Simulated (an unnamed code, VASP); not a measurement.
# TaAu (Au-Ta-Ta-Au stack, (111) layers) in two plane-wave programs, part 2 of 2

Wanted: the spread between two codes on one cell, functional and k mesh. The cell is taken from a series of runs on this material, whose earlier steps may have relaxed, scaled, displaced or heated it; both programs get it as it stands.

VASP 6.6.1 and the unnamed code.

So far: Starting point; VASP: zone-centre phonons, LDA.

### 3. The unnamed code: zone-centre phonons, LDA

Level of this step: the unnamed code beside VASP: Kohn-Sham DFT, plane waves, LDA (unnamed code).

The unnamed code runs on its PAW soft_1 files.

The same cell, functional (in two slightly different forms), mesh and smearing now go to the unnamed code, which takes its cutoff from its data sets.

Input file input.yaml:

```yaml
crystal:
  lattice:
    - [2.8264325934, 2.7669e-06, 0.0]
    - [-1.4132186929, 2.4477610445, 0.0]
    - [0.0, 0.0, 38.2464778836]
  atoms:
    - { symbol: Au, position: [0.0, 0.0, 0.1441661372] }
    - { symbol: Ta, position: [0.3333333333, 0.6666666667, 0.2051030032] }
    - { symbol: Ta, position: [0.6666666667, 0.3333333333, 0.2713654459] }
    - { symbol: Au, position: [0.0, 0.0, 0.3323023119] }
  periodic: [true, true, false]
kpoints:
  mp_grid: { grid: [6, 6, 1] }
hamiltonian:
  xc: lda
  pseudopotentials: { kind: paw, paw: { folder: soft_1 }, xc_functional: pbe }
scf:
  occupations: { method: methfessel_paxton, width: 0.2 }
output:
  eigenvalues: true
phonons:
  method: dfpt
  qmesh: [2, 2, 1]
  temperatures: { t_max: 1000, t_step: 50 }
  qpath:
    path:
      - [0.0, 0.0, 0.0]
      - [0.5, 0.0, 0.0]
      - [0.33333333, 0.33333333, 0.0]
      - [0.0, 0.0, 0.0]
    npoints: 10
```

Run with:

```sh
dft run input.yaml --threads 4 --pin off --max-ram 12288MiB --backend cpu --events-out ev --progress --plain --runs-dir out
```

Numbers of over 12 decimals in the logs are rounded to 6 here.

What it wrote:

```text
Warning: crystal.symmetry: narrowed to the stabiliser of the run's FFT grids — unitary ops 12 → 6. A phonons.method: dfpt run fills in the rows of the dynamical matrix that it does not solve by its symmetry operations, which is exact only for operations that map its FFT grids onto themselves: filled in by any other, the frequencies could depend on the order in which like atoms are typed, or, by more than the grids' own error, on where the crystal sits among the grids' points. Excluded: 6 operations. The run can therefore solve more perturbations, solve them on more k-points, or both, and cost more. [rest of the remark cut]
Engine: dft, aarch64-unknown-linux-gnu
Pseudopotentials: kind: paw
Pseudopotential: Au, paw, valence charge 19, recommended cutoff 420 eV (normal), soft_1/Au.paw
Pseudopotential: Ta, paw, valence charge 13, recommended cutoff 420 eV (normal), soft_1/Ta.paw
Functional definition: SPW92
  exchange = slater_x
  correlation = pw_c
Crystal: 4 atoms, lattice volume = 264.606 Å³
Basis set: ecut = 420 eV, 5203 PW (Γ), exchange–correlation on 40×40×512 points (8 copies of the dense FFT grid, shifted against one another)
Bands: 39, of which v1, the nominal top of the filled ones, is band 32 counted from 1 (31 counted from 0)
Symmetry: 12 space group operations
k-points: 7 of 36 (irreducible under 6 space group operations, time reversal used)
Non-local potential: Au, projectors of the file, l = 0: 3, l = 1: 2, l = 2: 2, l = 3: 1
Non-local potential: Ta, projectors of the file, l = 0: 3, l = 1: 2, l = 2: 2, l = 3: 1
PAW form: soft (Blöchl's): semilocal exchange-correlation on the pseudo side does not see the compensation charge
PAW frozen core: Au, regenerated for the run's functional, and the local potential with it (the file was generated under x = pbe(κ = 0.804, μ = 0.219515), c = pbe(β = 0.066725))
PAW frozen core: Ta, regenerated for the run's functional, and the local potential with it (the file was generated under x = pbe(κ = 0.804, μ = 0.219515), c = pbe(β = 0.066725))
PAW one-centre angular grid: Au, 590 points (default); XC on 64 Gauss nodes
PAW one-centre angular grid: Ta, 590 points (default); XC on 64 Gauss nodes
Initial density: superposition of atomic densities (neutral atoms: chi_scale 0, normalization atom)
Initial wavefunctions: pseudopotential atomic-orbital guess
Functional: x = slater, c = lda
SCF iter   1: F=—  HF=-45104.994332 eV  |F-HF|=—  |Δ(HF+E_count)|=         —  Δρ=8.46e-2  dr2=1.41e2  ethr=3.10e-3  ⟨swp⟩=15.0  Hψ=1997  notcnv=0
preconditioner: auto → LDOS  [insulator: Δε(μ)=0.155 eV  Ē_g=5.610 eV  σ=0.200 eV  W_gap=0.53  n_scr=26 (ndim 8)  ℏωp=12.9 eV  f_vac=0.711  D(μ)=2.06/eV (n_scr^D=14)  ε∞_Penn≈6.3  β→1.0]
SCF iter   2: F=—  HF=-45101.980632 eV  |F-HF|=—  |Δ(HF+E_count)|=    3.01e0  S|Δr|=    0.00e0  Δρ=5.65e-2  dr2=4.32e1  ethr=3.10e-3  ⟨swp⟩=5.4  Hψ=903  notcnv=0  defer=3
SCF iter   3: F=—  HF=-45098.261811 eV  |F-HF|=—  |Δ(HF+E_count)|=    3.72e0  S|Δr|=    0.00e0  Δρ=1.07e-2  dr2=7.68e-1  ethr=3.10e-3  ⟨swp⟩=4.1  Hψ=762  notcnv=0  defer=7
SCF iter   4: F=—  HF=-45098.157979 eV  |F-HF|=—  |Δ(HF+E_count)|=   1.04e-1  S|Δr|=    0.00e0  Δρ=3.79e-3  dr2=1.26e-1  ethr=1.20e-3  ⟨swp⟩=2.4  Hψ=498  notcnv=0  defer=5
SCF iter   5: F=—  HF=-45098.146143 eV  |F-HF|=—  |Δ(HF+E_count)|=   1.18e-2  S|Δr|=    0.00e0  Δρ=9.48e-4  dr2=4.51e-3  ethr=1.96e-4  ⟨swp⟩=3.1  Hψ=479  notcnv=0  defer=5
SCF iter   6: F=—  HF=-45098.146064 eV  |F-HF|=—  |Δ(HF+E_count)|=   7.82e-5  S|Δr|=    0.00e0  Δρ=5.91e-4  dr2=1.63e-3  ethr=7.05e-6  ⟨swp⟩=3.7  Hψ=645  notcnv=0  defer=5
SCF iter   7: F=—  HF=-45098.145866 eV  |F-HF|=—  |Δ(HF+E_count)|=   1.98e-4  S|Δr|=    0.00e0  Δρ=9.60e-5  dr2=3.98e-5  ethr=2.55e-6  ⟨swp⟩=3.6  Hψ=562  notcnv=0  defer=5
SCF iter   8: F=—  HF=-45098.145861 eV  |F-HF|=—  |Δ(HF+E_count)|=   5.32e-6  S|Δr|=    0.00e0  Δρ=4.51e-5  dr2=9.54e-6  ethr=6.22e-8  ⟨swp⟩=3.1  Hψ=577  notcnv=0  defer=5
SCF iter   9: F=—  HF=-45098.145894 eV  |F-HF|=—  |Δ(HF+E_count)|=   3.34e-5  S|Δr|=    0.00e0  Δρ=1.05e-5  dr2=3.10e-7  ethr=1.49e-8  ⟨swp⟩=3.6  Hψ=591  notcnv=0  defer=5
SCF iter  10: F=—  HF=-45098.146101 eV  |F-HF|=—  |Δ(HF+E_count)|=   2.08e-4  S|Δr|=    0.00e0  Δρ=4.79e-6  dr2=3.42e-8  ethr=4.85e-10  ⟨swp⟩=4.0  Hψ=691  notcnv=0  defer=5
SCF iter  11: F=—  HF=-45098.146101 eV  |F-HF|=—  |Δ(HF+E_count)|=   3.43e-9  S|Δr|=    0.00e0  Δρ=1.54e-6  dr2=3.86e-9  ethr=5.34e-11  ⟨swp⟩=3.9  Hψ=634  notcnv=0  defer=5
SCF iter  12: F=—  HF=-45098.146101 eV  |F-HF|=—  |Δ(HF+E_count)|=   2.13e-8  S|Δr|=    0.00e0  Δρ=6.50e-7  dr2=5.91e-10  ethr=6.03e-12  ⟨swp⟩=3.9  Hψ=693  notcnv=0  defer=5
SCF iter  13: F=—  HF=-45098.146101 eV  |F-HF|=—  |Δ(HF+E_count)|=  2.18e-11  S|Δr|=    0.00e0  Δρ=2.09e-7  dr2=4.15e-11  ethr=1.00e-12  ⟨swp⟩=4.0  Hψ=671  notcnv=0  defer=5
SCF iter  14: F=-45098.146101 eV  HF=-45098.146101 eV  |F-HF|=2.40e-10  |Δ(HF+E_count)|=   3.71e-9  S|Δr|=    0.00e0  Δρ=2.85e-8  dr2=3.33e-12  ethr=1.00e-12  ⟨swp⟩=22.0  Hψ=2338  notcnv=0
SCF 1 converged in 14 iterations: F = -45098.146101 eV  dr2 = 3.33e-12
  greatest PAW one-centre occupation: 1.001 electrons in one spin orbital (limit 2), on the Au atom at site 3 (counted from 0), in its partial waves of l = 0
phonons: the bands overlap, so this run is a metal and interpolates without the dipole-dipole term. If the crystal is really an insulator or semiconductor, its LO-TO splitting is missing
NSCF: frozen V_eff on 7 k-points
NSCF: frozen V_eff on 20 k-points
DFPT response loops at q = (0, 0, 0) (fractional): preconditioner auto → none (partly filled bands, converged f_vac=0.708); β = 0.50; Broyden in place of MSR1
NSCF: frozen V_eff on 40 k-points
DFPT response loops at q = (0, -0.5, 0) (fractional): mixed as the last ones told, above
SCF converged after 14 iterations
Stability not checked: this state was not tested for a lower state beside it, because cold or Methfessel-Paxton smearing, or corrected tetrahedra, fill the levels in a way that the test cannot read (fill_not_monotonic; see scf.lower_state_search)
Free energy (F): -45098.146101 eV
Harris-Foulkes:  -45098.146101 eV  (|F-HF|=2.40e-10)
Internal energy: -45098.142103 eV  (E = F + TS)
E sigma→0 (E₀):  -45098.145102 eV
Entropy (-TS):   -0.003999 eV (-1.000 meV/atom)
Fermi energy:    -4.998279 eV
--- Per-component energies (eV) ---
  E_band       = -2239.136312
  E_kinetic    = 1948.441792
  E_local      = -337222.289614  (includes V_loc(G=0)·N_el)
  E_nonlocal   = 197.217666
  E_hartree    = 167423.941349
  E_xc         = -1066.645938
  E_vxc        = -992.424623  (∫ρ·V_xc dr)
  E_paw        = -35010.271997  (= ΣΔE_a)
  E_vpaw       = -1017.967982  (= ΣTr[D̂ρ^β])
  E_aug_tail   = 0.003240  (compensation charges beyond the density's cutoff)
  E_ewald      = 158629.897912
  E_core_change = 1.563486  (= ΣΔE_core)
  E_smearing   = -0.003999  (= −TS)
  E_closure    = -0.000000  (closes the sum)
  Σ components = -45098.146101   (vs F -45098.146101, Δ=0.00e0)
--- Band table (eV; the first three rows and the last of 7) ---
  k-point 0: bands = [... 28 lower, -8.3403, -8.3403, -6.1203, -5.5919, -5.0103, -4.3689, -4.3689, -4.0876, ... 3 higher]
  k-point 1: bands = [... 28 lower, -8.4673, -8.2009, -5.9684, -5.3945, -5.2717, -4.5519, -4.1282, -3.3586, ... 3 higher]
  k-point 2: bands = [... 28 lower, -7.8637, -7.8188, -6.6634, -5.3223, -4.3404, -4.0929, -2.8422, -2.0280, ... 3 higher]
  k-point 6: bands = [... 28 lower, -6.4603, -5.4414, -5.2914, -4.9355, -4.9355, -3.3652, -1.6484, -1.6484, ... 3 higher]
--- Phonons (Γ-DFPT): 8 representative perturbations + reference (Σ response iterations 46) ---
  ASR residual: 3.666e-4 → 0.000e0 eV/Å²; symmetrization residual: 2.311e-4 eV/Å²
  The last average, over the group as it would stand without the narrowing to the FFT grids, took up to 2.829e-5 eV/Å² of the zone centre's force constants
  ASR residual per site (eV/Å²): 1.04e-4 3.67e-4 3.54e-4 1.61e-4
  Γ frequencies (cm⁻¹): -47.72 -47.72 0.00 0.00 0.00 46.53 46.53 60.82 60.82 70.53 121.20 174.04
--- Phonons (arbitrary-q DFPT): 2 irreducible q on the 2×2×1 mesh ---
  q = [0.0000, 0.0000, 0.0000] (star 1, of the zone-centre solve; hermiticity 3.88e-5, symmetrization 7.42e-6, taken by the last average 2.37e-6): -47.72 -47.72 -0.00 0.00 0.00 46.53 46.53 60.82 60.82 70.53 121.20 174.04
  q = [0.0000, -0.5000, 0.0000] (star 3, 12 solved perturbations in 212 linear systems a pass and spin channel, the states on 20 of 36 k-point pairs; hermiticity 1.48e-5, symmetrization 8.53e-6, taken by the last average 1.87e-6): 69.42 69.68 73.44 79.61 103.97 108.81 118.24 127.43 149.52 153.09 167.29 169.04
  sum rule: each row above includes the acoustic sum rule's correction from the zone centre's row sums; it moved no ω² by more than (0.74 cm⁻¹)²
  mesh force constants: q→R imaginary residual 9.93e-18; ASR residual 3.666e-4 → 0.000e0 eV/Å²; symmetrization residual 1.243e-14 eV/Å²
  interpolated dispersion: 31 rows × 12 modes
  density of states and harmonic sums: on the 26×26×1 q-mesh, interpolated from the force constants of a 2×2×1 supercell (no non-analytic term)
  largest difference from the sums on the solved wave vectors: F 2.43e-1 eV, S 3.41e-4 and C_V 9.80e-5 eV/K
  zero-point energy: 0.077406 eV/cell   skipped modes (ω ≤ 0): 15, of them read as no rigid motion or as one in doubt: 12 (1.095e-1 modes/cell left out, lowest -47.72 cm⁻¹)   left out of the sums: 9.49e-3 of the cell's modes: C_V's classical limit lies that fraction below 3 k_B per atom; for a crystal, a wire or a layer, F and S can be off by more, and a phonons.interpolated_qmesh denser along its periods is the remedy for the sampling
```

The job ended after 2.6 min (4 threads of Arm Neoverse V1, shared host; peak memory 1 GiB).

Reading the cycles: dr2 is the Hartree energy of the density residual (eV), the measure of convergence; HF is the Harris–Foulkes estimate of the energy, which meets the free energy F at convergence.

### 4. Differences

Known differences besides the potentials themselves: the unnamed code cuts the interaction across the vacuum, VASP repeats the sheet without a dipole correction; VASP's run holds the zone centre alone; the data sets hold 64 valence electrons in the unnamed code (on its PAW soft_1 files) and 44 in VASP; the cutoff is 420 eV in the unnamed code and 500 eV in VASP; VASP's log shows a relativistic correction to its local exchange, the unnamed code's none. Total energies have different zeros and are not compared.

Both answers:

```
                                                   quantity  unnamed  VASP  difference
optical mode 1 to 2 (imaginary, printed as negative) (cm⁻¹)   -47.7  -47.5        -0.2
                                 optical mode 3 to 4 (cm⁻¹)    46.5   46.7        -0.1
                                 optical mode 5 to 6 (cm⁻¹)    60.8   61.1     -0.50 %
                                      optical mode 7 (cm⁻¹)    70.5   71.2     -0.98 %
                                      optical mode 8 (cm⁻¹)   121.2  122.4     -0.97 %
                                      optical mode 9 (cm⁻¹)   174.0  175.0     -0.55 %
```

Modes are paired by rising frequency, not by their patterns, so a pair may set unlike modes beside each other; they are those without the splitting of longitudinal modes. Where the cell holds vacuum, a pressure given here is an average over it and none of the material.

### 5. What came out

```yaml
r_m_s_difference_of_the_optical_zone_centre_modes_each_program_s_sorted_by_frequency_zone_centre_phonons_lda: 0.59 cm⁻¹
difference_in_optical_mode_7_zone_centre_phonons_lda: -1.0 %
```

The r.m.s. difference of the optical zone-centre modes, each program's sorted by frequency is 0.59 cm⁻¹ (zone-centre phonons, LDA). The data sets hold unlike numbers of valence electrons (64 in the unnamed code and 44 in VASP), so part of the differences may come from the potentials. Among the rows given in per cent, the largest difference of the zone-centre phonons, LDA pair is in optical mode 7, -1.0 %. Such differences can come from data sets, numerical settings and the points named under the comparisons, not from the functional's error against experiment.

[Lines on the potential files, build, host, timing and source positions are cut from VASP's logs without a mark.]

[Logs are printed without paths, hosts, clocks, repeated set-up lines and the standing remarks that a program may print on its own settings, such as how far it seeks lower states.]

[Hosts, paths, dates, database ids (printed as entryN), source tags and the programs' standing remarks are cut or masked in the printed files.]

[VASP runs that did not converge can be left out without a line of their own.]
